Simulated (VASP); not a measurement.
Write the native input for VASP 6.6.1 that does the following.

- Task: single point
- Functional: r2SCAN
- Potentials or basis: VASP PAW PBE potentials, release 64 (Cl, Li_sv)
- Cutoff: 520 eV
- k mesh: 6 × 6 × 6
- Occupations: gaussian, width 0.01 eV
- Spin: no spin polarisation
- Dipole correction: no
- Further INCAR settings: ALGO = Normal; EDIFF = 1e-06; NBANDS = 18

Crystal: LiCl.

```
Cl Li
1.0
     3.76500    0.00000    0.00000
     0.00000    3.76500    0.00000
     0.00000    0.00000    4.97329
Cl Li
2 2
Direct
  0.00000 0.00000 0.00000
  0.50000 0.50000 0.50000
  0.50000 0.50000 0.00000
  0.00000 0.00000 0.50000
```

These files were run (other wordings do the same):

POSCAR

```
LiCl
1.0
    3.7650000000      0.0000000000      0.0000000000
    0.0000000000      3.7650000000      0.0000000000
    0.0000000000      0.0000000000      4.9732898144
Cl Li
2 2
Direct
    0.0000000000      0.0000000000      0.0000000000
    0.5000000000      0.5000000000      0.5000000000
    0.5000000000      0.5000000000      0.0000000000
    0.0000000000      0.0000000000      0.5000000000
```

INCAR.step1

```
SYSTEM = LiCl
  PREC = Accurate
  ENCUT = 520
  ISMEAR = 0
  SIGMA = 0.01
  LREAL = .False.
  LASPH = .True.
  NELM = 100
  NBANDS = 18
  GGA = PE
  ALGO = Normal
  EDIFF = 1E-4
  LWAVE = .True.
  LCHARG = .False.
```

INCAR.step2

```
SYSTEM = LiCl
  PREC = Accurate
  ENCUT = 520
  EDIFF = 1E-6
  ISMEAR = 0
  SIGMA = 0.01
  LREAL = .False.
  LASPH = .True.
  NELM = 100
  ALGO = Normal
  ISIF = 2
  LWAVE = .False.
  LCHARG = .False.
  METAGGA = R2SCAN
  LMIXTAU = .True.
  NBANDS = 18
  ISTART = 1
```

KPOINTS

```
regular mesh
0
Gamma
  6 6 6
  0 0 0
```

Potentials or basis: VASP PAW PBE potentials, release 64 (Cl, Li_sv).

Run with:

```bash
$ cat potpaw_PBE.64/Cl/POTCAR potpaw_PBE.64/Li_sv/POTCAR > POTCAR
$ cp INCAR.step1 INCAR
$ mpirun -np 1 vasp_std > vasp.out
$ cp INCAR.step2 INCAR
$ mpirun -np 1 vasp_std > vasp.out
```

It gave:

```yaml
Band_gap_on_the_k_mesh: 6.96 eV
```

Wall time 2.4 min on 1 thread of Intel(R) Xeon(R) Platinum 8259CL CPU @ 2.50GHz (Skylake/Cascade Lake), on a shared host, peak memory 0.19 GiB.
